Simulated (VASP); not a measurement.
OSZICAR of a VASP run on CdIn2O4 (space group Fd-3m):

OSZICAR:
```
       N       E                     dE             d eps       ncg     rms          rms(c)
DAV:   1     0.168233145285E+04    0.16823E+04   -0.49950E+04  2400   0.188E+03
DAV:   2     0.245655553380E+03   -0.14367E+04   -0.13809E+04  2520   0.569E+02
DAV:   3    -0.589922230709E+02   -0.30465E+03   -0.29433E+03  2600   0.252E+02
DAV:   4    -0.850347563107E+02   -0.26043E+02   -0.25699E+02  3176   0.796E+01
DAV:   5    -0.856820276076E+02   -0.64727E+00   -0.64506E+00  2904   0.130E+01    0.272E+01
DAV:   6    -0.715791538420E+02    0.14103E+02   -0.56429E+01  4224   0.637E+01    0.195E+01
DAV:   7    -0.718687062100E+02   -0.28955E+00   -0.67262E+00  2728   0.135E+01    0.772E+00
DAV:   8    -0.717453187034E+02    0.12339E+00   -0.72888E-01  3696   0.497E+00    0.447E+00
DAV:   9    -0.717160708800E+02    0.29248E-01   -0.19301E-01  3656   0.349E+00    0.660E-01
DAV:  10    -0.717125120419E+02    0.35588E-02   -0.46653E-02  3160   0.172E+00    0.410E-01
DAV:  11    -0.717131163807E+02   -0.60434E-03   -0.30065E-03  2656   0.323E-01    0.263E-01
DAV:  12    -0.717137638806E+02   -0.64750E-03   -0.76292E-04  2914   0.165E-01    0.481E-02
DAV:  13    -0.717137603645E+02    0.35161E-05   -0.62429E-05  3672   0.497E-02    0.211E-02
DAV:  14    -0.717137644225E+02   -0.40581E-05   -0.33251E-05  2662   0.270E-02    0.667E-03
DAV:  15    -0.717137637161E+02    0.70640E-06   -0.49664E-06  2464   0.178E-02
   1 F= -.71713764E+02 E0= -.71713764E+02  d E =-.246801E-70
```

Task: Which electronic solver shows in the log?

Result: It is blocked Davidson (ALGO = Normal, or the opening steps of other solvers). The INCAR had ALGO = Normal.

Task: Can the final energy be trusted as converged?

Result: The calculation finished and met its thresholds. It stopped with EDIFF = 1E-6, NELM = 100 (PBE GGA, plane waves, VASP's PBE PAW potentials (set 64)).

The structure comes from a computed database's CdIn2O4 entry; how it stands against other phases isn't given here. The cell was not relaxed at this level.
